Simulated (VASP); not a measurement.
# BaZn (P4/mmm) in VASP: relaxation of cell and atoms with PBEsol

Aim: the relaxation of cell and atoms of BaZn with PBEsol.

All numbers are computed with VASP 6.6.1; they aren't measurements. Logs are shortened: lines on timing, memory, paths and dates and some standing lists are left out, and cuts for length are marked.

## (1) The cell of the first run

Symmetry: P4/mmm, No. 123, tetragonal system. Conventional cell: a = 3.640 Å, b = 3.640 Å, c = 4.771 Å, α = 90.00°, β = 90.00°, γ = 90.00°. Ba (site symmetry 4/mmm) has 8 Zn at 3.51 Å and 6 Ba at 3.64 to 4.77 Å within 4.8 Å. Within 4.8 Å of Zn (site symmetry 4/mmm) lie 8 Ba at 3.51 Å and 6 Zn at 3.64 to 4.77 Å.

## (2) Relaxation of cell and atoms, PBEsol

INCAR

```
PREC     = Accurate       # precision mode
ENCUT    = 600            # plane-wave cutoff, eV
EDIFF    = 1E-6           # SCF threshold, eV
ISMEAR   = 0              # smearing method
SIGMA    = 0.05           # smearing width, eV
LREAL    = False          # projectors in reciprocal space
LASPH    = True           # aspherical terms in the spheres
NELM     = 100            # most SCF steps
ALGO     = Normal         # electronic algorithm
ISIF     = 3              # what is computed and relaxed
LWAVE    = False          # write WAVECAR
LCHARG   = False          # write CHGCAR
GGA      = PS             # functional
IBRION   = 2              # ionic algorithm
NSW      = 80             # ionic steps
EDIFFG   = -0.01          # ionic threshold
```

KPOINTS

```
regular mesh
0
Gamma
  8 8 6
```

POSCAR

```
BaZn
1.0
    3.6399262624      0.0000000000      0.0000000000
    0.0000000000      3.6399262624      0.0000000000
    0.0000000000      0.0000000000      4.7709033511
Ba Zn
1 1
Direct
    0.0000000000      0.0000000000      0.0000000000
    0.5000000000      0.5000000000      0.5000000000
```

Potentials or basis: VASP PAW PBE potentials, release 64 (Ba_sv, Zn).

Launch:

```sh
cat potpaw_PBE.64/Ba_sv/POTCAR potpaw_PBE.64/Zn/POTCAR > POTCAR
mpirun -np 1 vasp_std > vasp.out
```

OUTCAR:

```text
PREC = Accurate
   ENCUT = 600
   EDIFF = 1E-6
   ISMEAR = 0
   LREAL = False
   LASPH = True
   NELM = 100
   ISIF = 3
   GGA = PS
   IBRION = 2
   NSW = 80
   EDIFFG = -0.01

 ion  position               nearest neighbor table
   1  0.000  0.000  0.000-   2 3.51   2 3.51   2 3.51   2 3.51   2 3.51   2 3.51   2 3.51   2 3.51

   2  0.500  0.500  0.500-   1 3.51   1 3.51   1 3.51   1 3.51   1 3.51   1 3.51   1 3.51   1 3.51

  LATTYP: Found a simple tetragonal cell.
 ALAT       =     3.6399262624
 C/A-ratio  =     1.3107142857

  Lattice vectors:

 A1 = (   3.6399262624,   0.0000000000,   0.0000000000)
 A2 = (   0.0000000000,   3.6399262624,   0.0000000000)
 A3 = (   0.0000000000,   0.0000000000,   4.7709033511)

Analysis of symmetry for initial positions (statically):
=====================================================================
 Subroutine PRICEL returns:
 Original cell was already a primitive cell.

 Routine SETGRP: Setting up the symmetry group for a
 simple tetragonal supercell.

 Subroutine GETGRP returns: Found 16 space group operations
 (whereof 16 operations were pure point group operations)
 out of a pool of 16 trial point group operations.

The static configuration has the point symmetry D_4h.

Analysis of symmetry for dynamics (positions and initial velocities):
=====================================================================
 Subroutine PRICEL returns:
 Original cell was already a primitive cell.

 Routine SETGRP: Setting up the symmetry group for a
 simple tetragonal supercell.

 Subroutine GETGRP returns: Found 16 space group operations
 (whereof 16 operations were pure point group operations)
 out of a pool of 16 trial point group operations.

The dynamic configuration has the point symmetry D_4h.

 Subroutine INISYM returns: Found 16 space group operations
 (whereof 16 operations are pure point group operations),
 and found     1 'primitive' translations

----------------------------------------------------------------------------------------

                                     Primitive cell

  volume of cell :      63.2100

  direct lattice vectors                    reciprocal lattice vectors
     3.639926262  0.000000000  0.000000000     0.274730840  0.000000000  0.000000000
     0.000000000  3.639926262  0.000000000     0.000000000  0.274730840  0.000000000
     0.000000000  0.000000000  4.770903351     0.000000000  0.000000000  0.209603911

  length of vectors
     3.639926262  3.639926262  4.770903351     0.274730840  0.274730840  0.209603911

  position of ions in fractional coordinates (direct lattice)
     0.000000000  0.000000000  0.000000000
     0.500000000  0.500000000  0.500000000

  ion indices of the primitive-cell ions
   primitive index   ion index
                 1           1
                 2           2

----------------------------------------------------------------------------------------

 KPOINTS: regular mesh

Automatic generation of k-mesh.
 Grid dimensions read from file:
 generate k-points for:    8    8    6

 Generating k-lattice:

  Cartesian coordinates                     Fractional coordinates (reciprocal lattice)
     0.034341355  0.000000000  0.000000000     0.125000000  0.000000000  0.000000000
     0.000000000  0.034341355  0.000000000     0.000000000  0.125000000  0.000000000
     0.000000000  0.000000000  0.034933985     0.000000000  0.000000000  0.166666667

  Length of vectors
     0.034341355  0.034341355  0.034933985

  Shift w.r.t. Gamma in fractional coordinates (k-lattice)
     0.000000000  0.000000000  0.000000000

 Subroutine IBZKPT returns following result:
 ===========================================

 Found     60 irreducible k-points:

 Following reciprocal coordinates:
            Coordinates               Weight
  0.000000  0.000000  0.000000      1.000000
  0.125000  0.000000  0.000000      4.000000
  0.250000  0.000000  0.000000      4.000000
  0.375000  0.000000  0.000000      4.000000
  0.500000  0.000000  0.000000      2.000000
  0.125000  0.125000  0.000000      4.000000
[... 16 lines left out ...]
  0.375000  0.125000  0.166667     16.000000
  0.500000  0.125000  0.166667      8.000000
 [... further k-points ...]
   k-points           NKPTS =     60   k-points in BZ     NKDIM =     60   number of bands    NBANDS=     15
   number of dos      NEDOS =    301   number of ions     NIONS =      2
   total plane-waves  NPLWV =  36000
   dimension x,y,z NGX =    30 NGY =   30 NGZ =   40
   dimension x,y,z NGXF=    60 NGYF=   60 NGZF=   80
   ions per type =               1   1
   NGX,Y,Z   is equivalent  to a cutoff of  13.70, 13.70, 13.94 a.u.
   NGXF,Y,Z  is equivalent  to a cutoff of  27.40, 27.40, 27.88 a.u.
 SYSTEM =  unknown system
   PREC   = accura    normal or accurate (medium, high low for compatibility)
   ISTART =      0    job   : 0-new  1-cont  2-samecut
   ICHARG =      2    charge: 1-file 2-atom 10-const
   ISPIN  =      1    spin polarized calculation?
   LNONCOLLINEAR =      F non collinear calculations
   LSORBIT =      F    spin-orbit coupling
   LASPH  =      T    aspherical Exc in radial PAW
   ENCUT  =  600.0 eV  44.10 Ry    6.64 a.u.   7.27  7.27  9.53*2*pi/ulx,y,z
   NELM   =    100;   NELMIN=  2; NELMDL= -5     # of ELM steps
   EDIFF  = 0.1E-05   stopping-criterion for ELM
   LREAL  =      F    real-space projection
   EDIFFG = -.1E-01   stopping-criterion for IOM
   NSW    =     80    number of steps for IOM
   IBRION =      2    ionic relax: 0-MD 1-quasi-New 2-CG
   NFREE  =      1    steps in history (QN), initial steepest desc. (CG)
   ISIF   =      3    stress and relaxation
   ISYM   =      2    0-nonsym 1-usesym 2-fastsym
   POTIM  = 0.5000    time-step for ionic-motion
   TEBEG  =    0.0;   TEEND  =   0.0 temperature during run
   PSTRESS=    0.0 pullay stress
   NELECT =      22.0000    total number of electrons
   NUPDOWN=      -1.0000    fix difference up-down
   EMIN   =  10.00;   EMAX   =-10.00  energy-range for DOS
   EFERMI =   0.00;   METHOD = LEGACY
   ISMEAR =     0;   SIGMA  =   0.05  broadening in eV -4-tet -1-fermi 0-gaus
   EFERMI_NEDOS =   21; number of points for ismear=-14 and -15
   IALGO  =     38    algorithm
   IMIX   =      4    mixing-type and parameters
     AMIX     =   0.40;   BMIX     =  1.00
     AMIX_MAG =   1.60;   BMIX_MAG =  1.00
  volume/ion in A,a.u.               =      31.60       213.28
  Fermi-wavevector in a.u.,A,eV,Ry     =   1.151561  2.176136 18.042602  1.326094
  Thomas-Fermi vector in A             =   2.288218
   LORBIT       =      0    0 simple, 1 ext, 2 COOP (PROOUT), +10 PAW based schemes
   GGA     = PS    functional components
   LHFCALC =     F    Hartree Fock is set to
   AEXX    =    0.0000 exact exchange contribution
   IVDW    =     0    specifies the selected vdW correction
   LEPSILON=     F    determine dielectric tensor
   LRPA    =     F    only Hartree local field effects (RPA)
 conjugate gradient relaxation of ions
 non-spin polarized calculation
 Gauss-broadening in eV      SIGMA  =   0.05
  energy-cutoff  :      600.00
  volume of cell :       63.21
 maximum number of plane-waves:      2132
 NGX is ok and might be reduce to    30
   NGX = 15   NGY = 15   NGZ = 19

--------------------------------------- Ionic step        1  -------------------------------------------

 number of electron      21.9999993 magnetization

 Free energy of the ion-electron system (eV)
  ---------------------------------------------------
  ext. energy  EPLUGINS =         0.00000000
  ---------------------------------------------------
  free energy    TOTEN  =        -3.73792070 eV

  energy without entropy =       -3.73605317  energy(sigma->0) =       -3.73698693

------------------------ aborting loop because EDIFF is reached ----------------------------------------

  FORCE on cell =-STRESS in cart. coord.  units (eV):
  Direction    XX          YY          ZZ          XY          YZ          ZX
  --------------------------------------------------------------------------------------
  -------------------------------------------------------------------------------------
  Total        0.7457922      0.7457922     -1.7129330      0.0000000     -0.0000000      0.0000000
  in kB       18.9035173     18.9035173    -43.4175347      0.0000000     -0.0000000      0.0000000
  external PRESSURE =      -1.8701667 kB  Pullay stress =       0.0000000 kB
[... 89 lines left out ...]
  FREE ENERGIE OF THE ION-ELECTRON SYSTEM (eV)
  ---------------------------------------------------
  free  energy   TOTEN  =        -3.9063113824 eV

  energy  without entropy=       -3.9038595756  energy(sigma->0) =       -3.90508548

[... ionic steps 4 to 7 ...]

--------------------------------------- Ionic step        8  -------------------------------------------

 number of electron      22.0000018 magnetization

------------------------ aborting loop because EDIFF is reached ----------------------------------------

  FORCE on cell =-STRESS in cart. coord.  units (eV):
  Direction    XX          YY          ZZ          XY          YZ          ZX
  --------------------------------------------------------------------------------------
  -------------------------------------------------------------------------------------
  Total       -0.0062160     -0.0062160      0.2071966      0.0000000      0.0000000      0.0000000
  in kB       -0.1544151     -0.1544151      5.1471215      0.0000000      0.0000000      0.0000000
  external PRESSURE =       1.6127637 kB  Pullay stress =       0.0000000 kB
[... 57 lines left out ...]
  energy  without entropy=       -3.9667668653  energy(sigma->0) =       -3.96815964

--------------------------------------- Ionic step       10  -------------------------------------------

 number of electron      22.0000018 magnetization

 Free energy of the ion-electron system (eV)
  ---------------------------------------------------
  ext. energy  EPLUGINS =         0.00000000
  ---------------------------------------------------
  free energy    TOTEN  =        -3.97001721 eV

  energy without entropy =       -3.96733420  energy(sigma->0) =       -3.96867570

 E-fermi :   2.2036     XC(G=0):  -9.1924

 val. band max:        2.1843056225   @ k =   0.3750   0.0000   0.5000
 cond. band min:       2.2038406751   @ k =   0.2500   0.0000   0.1667
 fundamental gap:      0.0195350526
 Fermi energy:         2.2035969396

 k-point     1 :       0.0000    0.0000    0.0000
  band No.  band energies     occupation
      1     -25.9715      2.00000
      2     -10.9180      2.00000
      3     -10.8997      2.00000
      4     -10.8997      2.00000
      5      -4.8161      2.00000
      6      -4.8064      2.00000
      7      -4.7392      2.00000
      8      -4.7341      2.00000
      9      -4.7341      2.00000
     10      -3.2219      2.00000
     11       2.6878      0.00000
     12       2.6965      0.00000
     13       6.1736      0.00000
     14       6.2373      0.00000
     15       6.2373      0.00000
[... 397 lines left out ...]
 k-point    24 :       0.5000    0.1250    0.1667
  band No.  band energies     occupation
      1     -25.8966      2.00000
      2     -11.5971      2.00000
      3     -11.0096      2.00000
      4     -10.9187      2.00000
      5      -4.7691      2.00000
      6      -4.7659      2.00000
      7      -4.7420      2.00000
      8      -4.7330      2.00000
      9      -4.7038      2.00000
     10      -1.1629      2.00000
     11       0.9697      2.00000
     12       2.9629      0.00000
     13       3.8682      0.00000
     14       4.6777      0.00000
     15       6.2102      0.00000

 [... further k-points ...]
[... 5 lines left out ...]
  --------------------------------------------------------------------------------------
  -------------------------------------------------------------------------------------
  Total       -0.0101532     -0.0101532     -0.0176974      0.0000000     -0.0000000      0.0000000
  in kB       -0.2506352     -0.2506352     -0.4368649      0.0000000     -0.0000000      0.0000000
  external PRESSURE =      -0.3127118 kB  Pullay stress =       0.0000000 kB
[... 17 lines left out ...]
  FREE ENERGIE OF THE ION-ELECTRON SYSTEM (eV)
  ---------------------------------------------------
  free  energy   TOTEN  =        -3.9700172089 eV

  energy  without entropy=       -3.9673341969  energy(sigma->0) =       -3.96867570

 reached required accuracy - stopping structural energy minimisation
```

Run time: 7.6 min. Hardware: 1 thread of AMD EPYC 7R43 (Zen 3), shared host; peak memory 0.21 GiB.

Results:

```
Free energy                           : -3.9700 eV
Relaxed volume                        : 32.45 Å³/atom
Relaxed cell                          : a = 4.011 Å, b = 4.011 Å, c = 4.034 Å, α = 90.00°, β = 90.00°, γ = 90.00°
Space group after relaxing (to 0.1 Å) : Pm-3m (No. 221)
Energy gained by relaxing             : 116.0 meV/atom
Ionic steps                           : 10
Pressure after relaxing               : 0.0 GPa
Band gap on the k mesh                : zero (bands 11 and 12 overlap by 2.19 eV)
```

The path:
```
step  energy change (eV)  largest force (eV/Å)  pressure (GPa)  volume (Å³)
   1              0.0000                0.0000           -0.19        63.21
   2             -0.0895                0.0000            0.21        62.80
   3             -0.1684                0.0000            0.83        62.03
   4             -0.1893                0.0000            2.34        59.67
   5             -0.2076                0.0000            1.88        60.55
   6             -0.2289                0.0000           -0.23        65.49
   7             -0.2304                0.0000            0.21        64.42
   8             -0.2304                0.0000            0.16        64.50
   9             -0.2316                0.0000            0.13        64.69
  10             -0.2321                0.0000           -0.03        64.90
```

Final structure:
```yaml
crystal:
  lattice:
    - [4.01125, 0.00000, 0.00000]
    - [0.00000, 4.01125, 0.00000]
    - [0.00000, 0.00000, 4.03378]
  atoms:
    - { symbol: Ba, position: [0.00000, 0.00000, 0.00000] }
    - { symbol: Zn, position: [0.50000, 0.50000, 0.50000] }
```

Levels at points of the mesh, in eV from the Fermi level:
| k point | band 8 | band 9 | band 10 | band 11 | band 12 | band 13 | band 14 | band 15 |
| --- | --- | --- | --- | --- | --- | --- | --- | --- |
| (0.00, 0.00, 0.00) | -6.94 | -6.94 | -5.43 | 0.48 | 0.49 | 3.97 | 4.03 | 4.03 |
| (0.50, 0.00, 0.00) | -6.93 | -6.92 | -3.21 | -1.93 | 1.10 | 1.64 | 1.71 | 5.43 |
| (0.50, 0.50, 0.00) | -6.97 | -6.88 | -3.79 | 0.87 | 0.87 | 1.01 | 3.29 | 3.29 |
| (0.00, 0.00, 0.50) | -6.93 | -6.91 | -3.24 | -1.92 | 1.09 | 1.70 | 1.70 | 5.46 |
| (0.50, 0.00, 0.50) | -6.97 | -6.87 | -3.82 | 0.85 | 0.90 | 1.00 | 3.34 | 3.35 |
| (0.50, 0.50, 0.50) | -6.88 | -6.87 | -1.78 | -1.32 | -1.32 | -1.31 | 6.12 | 6.19 |

Caveat: a cell axis changed by over 15 % at a fixed basis, so the end point is rough; the PAW data sets were made with another functional, which shifts forces and pressure a little; spin-orbit coupling is left out, which moves the levels of the heavy elements.
